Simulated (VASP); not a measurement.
A 63-atom supercell of SiC (zinc blende) holds Ge on the Si site with a neighbouring C vacancy in charge state +1. It is relaxed twice, with the total moment held at 1 and at 3 μB. Method: PBE GGA, VASP's PBE PAW potentials (set 64) (plane waves; VASP 6.6.1). Run with PREC = Normal, LREAL = Auto, ISYM = 0, NELECT = 251.0, EDIFF = 1E-5, 400 eV cut-off, 1×1×1 Γ-centred mesh, Gaussian smearing of 0.050 eV, potentials Si C Ge.

The cell is charged, with a uniform compensating background. The supercell is sampled at Γ alone, which is coarse: total energies, pressure and levels can be off, energies of defects by several tenths of an eV.

### Question
Which spin state lies lower, and by how much?

### Answer
The state with 1 μB lies lower, by 1.54 eV.

The cell is a supercell with a defect, built from SiC (zinc blende).
